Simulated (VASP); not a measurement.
Method: PBE GGA, VASP's PBE PAW potentials (set 64) (plane waves; VASP 6.6.1).

The input files of a VASP run:

### POSCAR
```
NiO
1
    0.0000000000     2.0502810000     2.0502810000
    2.0502810000     0.0000000000     2.0502810000
    2.0502810000     2.0502810000     0.0000000000
Ni O
1 1
Direct
  0.0000000000   0.0000000000   0.0000000000
  0.5000000000   0.5000000000   0.5000000000
```

**KPOINTS**
```
Automatic mesh
0
G
  11 11 11
```

### INCAR
```
# general
SYSTEM   =  NiO
PREC     =  Accurate
ENCUT    =  400
LREAL    =  .FALSE.   # projection in real space or not
LASPH    =  .TRUE.

# electronic loop
EDIFF    =  1E-6   # SCF stop (eV)
NELM     =  100   # most electronic steps
ALGO     =  Normal
LMAXMIX  =  4   # l cut-off of mixed one-centre charges

# smearing
ISMEAR   =  -1   # Fermi-Dirac
SIGMA    =  0.01

# functional
GGA      =  PE   # PBE

# spin
ISPIN    =  2

# ions
ISIF     =  2   # forces and stress, cell fixed

# output
LWAVE    =  .FALSE.
LCHARG   =  .FALSE.
LORBIT   =  11   # lm-projected
```

POTCAR, in this order: Ni O (PBE.64 set). Program: vasp_std. The INCAR's line for the spin-polarised start is left out here.

Output

OSZICAR:
```
       N       E                     dE             d eps       ncg     rms          rms(c)
DAV:   1     0.690323721273E+02    0.69032E+02   -0.69604E+03  3114   0.132E+03
DAV:   2    -0.987041063365E+01   -0.78903E+02   -0.70679E+02  3092   0.257E+02
DAV:   3    -0.136117289763E+02   -0.37413E+01   -0.35989E+01  3297   0.624E+01
DAV:   4    -0.136457828785E+02   -0.34054E-01   -0.34038E-01  3239   0.595E+00
DAV:   5    -0.136464559537E+02   -0.67308E-03   -0.67307E-03  3232   0.857E-01    0.160E+01
DAV:   6    -0.123005744301E+02    0.13459E+01   -0.17708E+01  3257   0.872E+01    0.177E+01
DAV:   7    -0.114354682137E+02    0.86511E+00   -0.45463E+00  3385   0.646E+01    0.656E+00
DAV:   8    -0.114268593498E+02    0.86089E-02   -0.30239E-01  3286   0.769E+00    0.377E+00
DAV:   9    -0.114236287501E+02    0.32306E-02   -0.16483E-02  4159   0.207E+00    0.779E-01
DAV:  10    -0.114234165461E+02    0.21220E-03   -0.25806E-03  3264   0.107E+00    0.138E-01
DAV:  11    -0.114236762979E+02   -0.25975E-03   -0.17386E-04  3593   0.231E-01    0.239E-01
DAV:  12    -0.114238634163E+02   -0.18712E-03   -0.33493E-05  3728   0.130E-01    0.288E-01
DAV:  13    -0.114233676798E+02    0.49574E-03   -0.31484E-04  3288   0.452E-01    0.125E-01
DAV:  14    -0.114232103431E+02    0.15734E-03   -0.13503E-04  3538   0.246E-01    0.177E-01
DAV:  15    -0.114231288729E+02    0.81470E-04   -0.27008E-05  4031   0.110E-01    0.226E-01
DAV:  16    -0.114234503823E+02   -0.32151E-03   -0.28406E-04  3366   0.444E-01    0.111E-01
DAV:  17    -0.114234988792E+02   -0.48497E-04   -0.48312E-05  3270   0.112E-01    0.117E-01
DAV:  18    -0.114236109517E+02   -0.11207E-03   -0.35790E-05  3435   0.148E-01    0.161E-01
DAV:  19    -0.114239015680E+02   -0.29062E-03   -0.12353E-04  3456   0.278E-01    0.240E-01
DAV:  20    -0.114238916986E+02    0.98694E-05   -0.15203E-05  2922   0.461E-02    0.239E-01
DAV:  21    -0.114238939319E+02   -0.22333E-05   -0.15006E-07  1461   0.825E-03    0.240E-01
DAV:  22    -0.114238823157E+02    0.11616E-04   -0.13385E-07  1456   0.895E-03    0.238E-01
DAV:  23    -0.114239091023E+02   -0.26787E-04   -0.73939E-07  1464   0.228E-02    0.242E-01
DAV:  24    -0.114240047622E+02   -0.95660E-04   -0.11074E-05  3241   0.801E-02    0.251E-01
DAV:  25    -0.114238527043E+02    0.15206E-03   -0.25157E-05  3132   0.128E-01    0.238E-01
DAV:  26    -0.114237940249E+02    0.58679E-04   -0.81588E-06  3440   0.611E-02    0.227E-01
DAV:  27    -0.114235089581E+02    0.28507E-03   -0.14954E-04  3163   0.305E-01    0.163E-01
DAV:  28    -0.114234823993E+02    0.26559E-04   -0.27160E-05  3300   0.892E-02    0.138E-01
DAV:  29    -0.114234126912E+02    0.69708E-04   -0.29816E-05  3246   0.136E-01    0.127E-01
DAV:  30    -0.114233165750E+02    0.96116E-04   -0.42544E-05  3634   0.158E-01    0.145E-01
DAV:  31    -0.114232623145E+02    0.54261E-04   -0.17169E-05  3994   0.865E-02    0.175E-01
DAV:  32    -0.114232696383E+02   -0.73238E-05   -0.10920E-06  1841   0.111E-02    0.175E-01
DAV:  33    -0.114233044364E+02   -0.34798E-04   -0.32154E-06  2861   0.443E-02    0.159E-01
DAV:  34    -0.114233940617E+02   -0.89625E-04   -0.30659E-05  3313   0.137E-01    0.126E-01
DAV:  35    -0.114234696218E+02   -0.75560E-04   -0.36485E-05  3663   0.141E-01    0.124E-01
DAV:  36    -0.114236347773E+02   -0.16516E-03   -0.93956E-05  3303   0.244E-01    0.179E-01
DAV:  37    -0.114237982171E+02   -0.16344E-03   -0.59018E-05  3767   0.168E-01    0.226E-01
DAV:  38    -0.114237875351E+02    0.10682E-04   -0.55157E-06  2885   0.284E-02    0.225E-01
DAV:  39    -0.114238058458E+02   -0.18311E-04   -0.56828E-07  1456   0.194E-02    0.230E-01
DAV:  40    -0.114238128534E+02   -0.70076E-05   -0.24319E-07  1456   0.916E-03    0.232E-01
DAV:  41    -0.114238112440E+02    0.16095E-05   -0.65330E-08  1456   0.373E-03    0.232E-01
DAV:  42    -0.114238090027E+02    0.22412E-05   -0.23881E-08  1456   0.237E-03    0.232E-01
DAV:  43    -0.114238104794E+02   -0.14767E-05   -0.21012E-08  1456   0.347E-03    0.232E-01
DAV:  44    -0.114237480882E+02    0.62391E-04   -0.42203E-06  2912   0.535E-02    0.219E-01
DAV:  45    -0.114236493631E+02    0.98725E-04   -0.16551E-05  3427   0.982E-02    0.192E-01
DAV:  46    -0.114235923604E+02    0.57003E-04   -0.10782E-05  3733   0.715E-02    0.170E-01
DAV:  47    -0.114235621442E+02    0.30216E-04   -0.39164E-06  2939   0.436E-02    0.156E-01
DAV:  48    -0.114235262913E+02    0.35853E-04   -0.45049E-06  2997   0.496E-02    0.142E-01
DAV:  49    -0.114234985468E+02    0.27744E-04   -0.34273E-06  2844   0.428E-02    0.131E-01
DAV:  50    -0.114234736877E+02    0.24859E-04   -0.27875E-06  2545   0.409E-02    0.123E-01
DAV:  51    -0.114234302621E+02    0.43426E-04   -0.88523E-06  3254   0.741E-02    0.115E-01
DAV:  52    -0.114233970227E+02    0.33239E-04   -0.72256E-06  3463   0.629E-02    0.116E-01
DAV:  53    -0.114233961906E+02    0.83218E-06   -0.62149E-07  1498   0.118E-02
   1 F= -.11423396E+02 E0= -.11423023E+02  d E =-.747351E-03  mag=     1.3702
```

### OUTCAR
```
------------------------ aborting loop because EDIFF is reached ----------------------------------------
  FORCE on cell =-STRESS in cart. coord.  units (eV):
  Direction    XX          YY          ZZ          XY          YZ          ZX
  --------------------------------------------------------------------------------------
  Total        0.8930099      0.8930099      0.8930099      0.0000000      0.0000000      0.0000000
  in kB       83.0035521     83.0035521     83.0035521      0.0000000      0.0000000      0.0000000
  external PRESSURE =      83.0035521 kB  Pullay stress =       0.0000000 kB
  volume of cell :       17.24
      direct lattice vectors                 reciprocal lattice vectors
     0.000000000  2.050281000  2.050281000    -0.243869011  0.243869011  0.243869011
     2.050281000  0.000000000  2.050281000     0.243869011 -0.243869011  0.243869011
     2.050281000  2.050281000  0.000000000     0.243869011  0.243869011 -0.243869011
 POSITION                                       TOTAL-FORCE (eV/Angst)
 -----------------------------------------------------------------------------------
      0.00000      0.00000      0.00000         0.000000      0.000000      0.000000
      2.05028      2.05028      2.05028        -0.000000     -0.000000     -0.000000
 -----------------------------------------------------------------------------------
    total drift:                                0.000000     -0.000000      0.000000
  FREE ENERGIE OF THE ION-ELECTRON SYSTEM (eV)
  ---------------------------------------------------
  free  energy   TOTEN  =       -11.4233961906 eV

  energy  without entropy=      -11.4226488399  energy(sigma->0) =      -11.42302252

 total charge

# of ion       s       p       d       tot
------------------------------------------
    1        0.349   0.445   8.314   9.108
    2        1.587   3.450   0.000   5.036
--------------------------------------------------
tot          1.936   3.894   8.314  14.145

 magnetization (x)

# of ion       s       p       d       tot
------------------------------------------
    1        0.011   0.015   1.139   1.165
    2        0.026   0.164   0.000   0.190
--------------------------------------------------
tot          0.038   0.179   1.139   1.356
```
(Selected blocks of OUTCAR.)

At this cut-off the stress carries a Pulay error, which pulls relaxed volumes low. The run has a spin-polarised start. Ni started at 2 μB and O at 0. With one Ni per cell only ferromagnetic order is possible, whereas NiO's ground state is antiferromagnetic, so this metallic state with a reduced moment isn't the ground state. The loop stopped on one small energy change while the density residual, rms(c), was still about 0.01: the last digits of the energy and moment aren't settled.

The structure comes from a computed database's NiO entry; how it stands against other phases isn't given here. The entry's lattice was scaled by 0.98 before the run, so the cell is compressed: its volume is 5.9 % below the entry's. It was not relaxed at this level.
